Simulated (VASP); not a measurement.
Computed with SCAN meta-GGA, VASP's PBE PAW potentials (set 64) (plane waves; VASP).

Input for VASP

### POSCAR
```
Li
1
   -1.7078795613     1.7078795613     1.7078795613
    1.7078795613    -1.7078795613     1.7078795613
    1.7078795613     1.7078795613    -1.7078795613
Li
1
Direct
  0.0000000000   0.0000000000   0.0000000000
```

### KPOINTS
```
Automatic mesh
0
Gamma
14 14 14
0 0 0
```

### INCAR
```
! general
SYSTEM   =  Li
PREC     =  Accurate
ENCUT    =  520
LREAL    =  .FALSE.
LASPH    =  .TRUE.

! electronic loop
EDIFF    =  1E-6
NELM     =  100
ALGO     =  Normal
LMIXTAU  =  .TRUE.

! smearing
ISMEAR   =  1
SIGMA    =  0.1

! functional
METAGGA  =  SCAN

! ions
IBRION   =  2
NSW      =  60
ISIF     =  3
EDIFFG   =  -0.01

! output
LWAVE    =  .FALSE.
LCHARG   =  .FALSE.
```

POTCAR, in this order: Li_sv (PBE.64 set). Program: vasp_std.

Output

**OSZICAR**
```
       N       E                     dE             d eps       ncg     rms          rms(c)
DAV:   1     0.361980488926E+00    0.36198E+00   -0.75541E+02  1045   0.430E+02
DAV:   2    -0.253272185860E+01   -0.28947E+01   -0.27421E+01  1465   0.660E+01
DAV:   3    -0.267774360032E+01   -0.14502E+00   -0.14466E+00  1365   0.106E+01
DAV:   4    -0.268042562598E+01   -0.26820E-02   -0.26819E-02  1320   0.134E+00
DAV:   5    -0.268047888711E+01   -0.53261E-04   -0.53261E-04  1375   0.132E-01    0.179E-01
DAV:   6    -0.226944506383E+01    0.41103E+00   -0.31043E-01  1515   0.332E+00    0.412E-01
DAV:   7    -0.230564810351E+01   -0.36203E-01   -0.14164E-02  1290   0.160E+00    0.335E-01
DAV:   8    -0.224587756607E+01    0.59771E-01   -0.10517E-01  1415   0.272E+00    0.673E-02
DAV:   9    -0.239718410151E+01   -0.15131E+00   -0.39632E-02  1120   0.278E+00    0.545E-02
DAV:  10    -0.245191979254E+01   -0.54736E-01   -0.25759E-02  1040   0.258E+00    0.606E-02
DAV:  11    -0.237428662554E+01    0.77633E-01   -0.37809E-02  1230   0.240E+00    0.938E-02
DAV:  12    -0.237625742568E+01   -0.19708E-02   -0.35441E-02  1195   0.172E+00    0.531E-02
DAV:  13    -0.237489991561E+01    0.13575E-02   -0.12806E-03  1185   0.466E-01    0.565E-02
DAV:  14    -0.237439716318E+01    0.50275E-03   -0.20914E-04  1070   0.160E-01    0.619E-02
DAV:  15    -0.237447989369E+01   -0.82731E-04   -0.36215E-04  1040   0.256E-01    0.470E-02
DAV:  16    -0.237462102518E+01   -0.14113E-03   -0.38707E-05  1095   0.696E-02    0.516E-02
DAV:  17    -0.237455694141E+01    0.64084E-04   -0.38503E-03  1160   0.497E-01    0.151E-02
DAV:  18    -0.237619486876E+01   -0.16379E-02   -0.41846E-03  1130   0.609E-01    0.695E-02
DAV:  19    -0.237708800457E+01   -0.89314E-03   -0.38577E-03  1230   0.577E-01    0.117E-01
DAV:  20    -0.237563592416E+01    0.14521E-02   -0.25319E-03  1125   0.382E-01    0.793E-02
DAV:  21    -0.237561664471E+01    0.19279E-04   -0.22456E-04  1070   0.208E-01    0.728E-02
DAV:  22    -0.237566986459E+01   -0.53220E-04   -0.27711E-04  1275   0.140E-01    0.563E-02
DAV:  23    -0.237583853112E+01   -0.16867E-03   -0.77335E-04  1280   0.230E-01    0.320E-02
DAV:  24    -0.237592379191E+01   -0.85261E-04   -0.32266E-04  1040   0.238E-01    0.307E-02
DAV:  25    -0.237587505173E+01    0.48740E-04   -0.16682E-05  1130   0.653E-02    0.313E-02
DAV:  26    -0.237583061193E+01    0.44440E-04   -0.56855E-05  1040   0.978E-02    0.310E-02
DAV:  27    -0.237575718783E+01    0.73424E-04   -0.25683E-04  1155   0.114E-01    0.170E-02
DAV:  28    -0.237551541755E+01    0.24177E-03   -0.55520E-05  1040   0.134E-01    0.159E-02
DAV:  29    -0.237544669991E+01    0.68718E-04   -0.12947E-05  1255   0.415E-02    0.123E-02
DAV:  30    -0.237532847723E+01    0.11822E-03   -0.53021E-05  1095   0.833E-02    0.517E-03
DAV:  31    -0.237524113413E+01    0.87343E-04   -0.12585E-05  1085   0.408E-02    0.598E-03
DAV:  32    -0.237523145596E+01    0.96782E-05   -0.63535E-06  1090   0.305E-02    0.413E-03
DAV:  33    -0.237520548685E+01    0.25969E-04   -0.53922E-06  1270   0.220E-02    0.182E-03
DAV:  34    -0.237517557822E+01    0.29909E-04   -0.29823E-06  1040   0.213E-02    0.680E-04
DAV:  35    -0.237516149892E+01    0.14079E-04   -0.67836E-07  1065   0.115E-02    0.137E-04
DAV:  36    -0.237515867098E+01    0.28279E-05   -0.29065E-07  1035   0.629E-03    0.431E-04
DAV:  37    -0.237516081302E+01   -0.21420E-05   -0.14877E-07   745   0.368E-03    0.761E-04
DAV:  38    -0.237516550209E+01   -0.46891E-05   -0.20539E-07   810   0.357E-03    0.415E-04
DAV:  39    -0.237516165598E+01    0.38461E-05   -0.54957E-07  1110   0.536E-03    0.231E-04
DAV:  40    -0.237515631485E+01    0.53411E-05   -0.70927E-08   525   0.342E-03    0.156E-04
DAV:  41    -0.237515505325E+01    0.12616E-05   -0.68473E-09   520   0.121E-03    0.119E-04
DAV:  42    -0.237515513778E+01   -0.84530E-07   -0.11381E-09   520   0.421E-04
   1 F= -.23751551E+01 E0= -.23748567E+01  d E =-.237516E+01
       N       E                     dE             d eps       ncg     rms          rms(c)
DAV:   1    -0.237521779833E+01   -0.62745E-04   -0.40187E-04  1695   0.198E-01    0.430E-02
DAV:   2    -0.237517447612E+01    0.43322E-04   -0.81641E-05  1040   0.100E-01    0.282E-02
DAV:   3    -0.237524763828E+01   -0.73162E-04   -0.19062E-04  1040   0.153E-01    0.422E-03
DAV:   4    -0.237526323305E+01   -0.15595E-04   -0.57859E-05  1040   0.776E-02    0.294E-03
DAV:   5    -0.237521834238E+01    0.44891E-04   -0.10809E-05  1155   0.400E-02    0.176E-03
DAV:   6    -0.237523291316E+01   -0.14571E-04   -0.21843E-06  1065   0.230E-02    0.141E-03
DAV:   7    -0.237520004158E+01    0.32872E-04   -0.45215E-06  1040   0.294E-02    0.312E-04
DAV:   8    -0.237522033189E+01   -0.20290E-04   -0.10307E-06  1040   0.141E-02    0.111E-04
DAV:   9    -0.237522490182E+01   -0.45699E-05   -0.26078E-08   520   0.258E-03    0.730E-05
DAV:  10    -0.237522561038E+01   -0.70856E-06   -0.45728E-08   520   0.304E-03
   2 F= -.23752256E+01 E0= -.23749271E+01  d E =-.704726E-04
       N       E                     dE             d eps       ncg     rms          rms(c)
DAV:   1    -0.237545889885E+01   -0.23400E-03   -0.27677E-03  1315   0.617E-01    0.111E-01
DAV:   2    -0.237510720410E+01    0.35169E-03   -0.20530E-03  1140   0.467E-01    0.102E-01
DAV:   3    -0.238171290491E+01   -0.66057E-02   -0.50397E-02  1175   0.213E+00    0.258E-01
DAV:   4    -0.237540284251E+01    0.63101E-02   -0.36001E-02  1110   0.204E+00    0.485E-02
DAV:   5    -0.237636306921E+01   -0.96023E-03   -0.26191E-03  1235   0.481E-01    0.226E-02
DAV:   6    -0.237584348112E+01    0.51959E-03   -0.98245E-04  1065   0.370E-01    0.436E-03
DAV:   7    -0.237541783515E+01    0.42565E-03   -0.13068E-04  1095   0.160E-01    0.563E-03
DAV:   8    -0.237535982519E+01    0.58010E-04   -0.19149E-05  1140   0.437E-02    0.745E-03
DAV:   9    -0.237534274354E+01    0.17082E-04   -0.17096E-05  1235   0.299E-02    0.247E-03
DAV:  10    -0.237536942755E+01   -0.26684E-04   -0.16937E-05  1195   0.379E-02    0.201E-03
DAV:  11    -0.237542887727E+01   -0.59450E-04   -0.44137E-06  1190   0.201E-02    0.339E-03
DAV:  12    -0.237545247399E+01   -0.23597E-04   -0.29045E-06  1040   0.212E-02    0.388E-03
DAV:  13    -0.237546520397E+01   -0.12730E-04   -0.17119E-07   805   0.450E-03    0.399E-03
DAV:  14    -0.237547762891E+01   -0.12425E-04   -0.21433E-07   870   0.482E-03    0.441E-03
DAV:  15    -0.237546645674E+01    0.11172E-04   -0.16289E-06  1095   0.126E-02    0.294E-03
DAV:  16    -0.237544634047E+01    0.20116E-04   -0.59040E-07  1110   0.701E-03    0.227E-03
DAV:  17    -0.237543833089E+01    0.80096E-05   -0.34691E-07  1025   0.685E-03    0.195E-03
DAV:  18    -0.237543332223E+01    0.50087E-05   -0.14938E-07   940   0.484E-03    0.184E-03
DAV:  19    -0.237542739468E+01    0.59275E-05   -0.11445E-07   590   0.346E-03    0.155E-03
DAV:  20    -0.237542346934E+01    0.39253E-05   -0.17966E-07   655   0.414E-03    0.120E-03
DAV:  21    -0.237541678050E+01    0.66888E-05   -0.31773E-07   940   0.484E-03    0.615E-04
DAV:  22    -0.237540774486E+01    0.90356E-05   -0.19722E-07   920   0.450E-03    0.264E-04
DAV:  23    -0.237540257324E+01    0.51716E-05   -0.57905E-08   520   0.263E-03    0.138E-04
DAV:  24    -0.237540024216E+01    0.23311E-05   -0.36086E-08   520   0.210E-03    0.357E-05
DAV:  25    -0.237539914064E+01    0.11015E-05   -0.11676E-08   520   0.127E-03    0.123E-05
DAV:  26    -0.237539816931E+01    0.97133E-06   -0.61251E-09   520   0.839E-04
   3 F= -.23753982E+01 E0= -.23750996E+01  d E =-.243032E-03
```

OUTCAR:
```
------------------------ aborting loop because EDIFF is reached ----------------------------------------
  FORCE on cell =-STRESS in cart. coord.  units (eV):
  Direction    XX          YY          ZZ          XY          YZ          ZX
  --------------------------------------------------------------------------------------
  Total       -0.0034828     -0.0034828     -0.0034828     -0.0000000     -0.0000000      0.0000000
  in kB       -0.2774291     -0.2774291     -0.2774291     -0.0000000     -0.0000000      0.0000000
  external PRESSURE =      -0.2774291 kB  Pullay stress =       0.0000000 kB
  volume of cell :       20.11
      direct lattice vectors                 reciprocal lattice vectors
    -1.713207442  1.713207442  1.713207442     0.000000000  0.291850238  0.291850238
     1.713207442 -1.713207442  1.713207442     0.291850238  0.000000000  0.291850238
     1.713207442  1.713207442 -1.713207442     0.291850238  0.291850238  0.000000000
 POSITION                                       TOTAL-FORCE (eV/Angst)
 -----------------------------------------------------------------------------------
      0.00000      0.00000      0.00000         0.000000      0.000000     -0.000000
 -----------------------------------------------------------------------------------
    total drift:                                0.000000      0.000000     -0.000000
  FREE ENERGIE OF THE ION-ELECTRON SYSTEM (eV)
  ---------------------------------------------------
  free  energy   TOTEN  =        -2.3753981693 eV

  energy  without entropy=       -2.3745025488  energy(sigma->0) =       -2.37509963

 reached required accuracy - stopping structural energy minimisation
```
(Selected blocks of OUTCAR.)

### CONTCAR
```
Li
   1.00000000000000
    -1.7132074421513055    1.7132074421513055    1.7132074421513055
     1.7132074421513055   -1.7132074421513055    1.7132074421513055
     1.7132074421513055    1.7132074421513055   -1.7132074421513055
  Li
     1
Direct
     0.0000000000000000    0.0000000000000000    0.0000000000000000
```

The compound is Li in the bcc structure. This run relaxes it. Symmetry was kept, so distortions that lower it aren't found. The start is the result of an earlier pass.
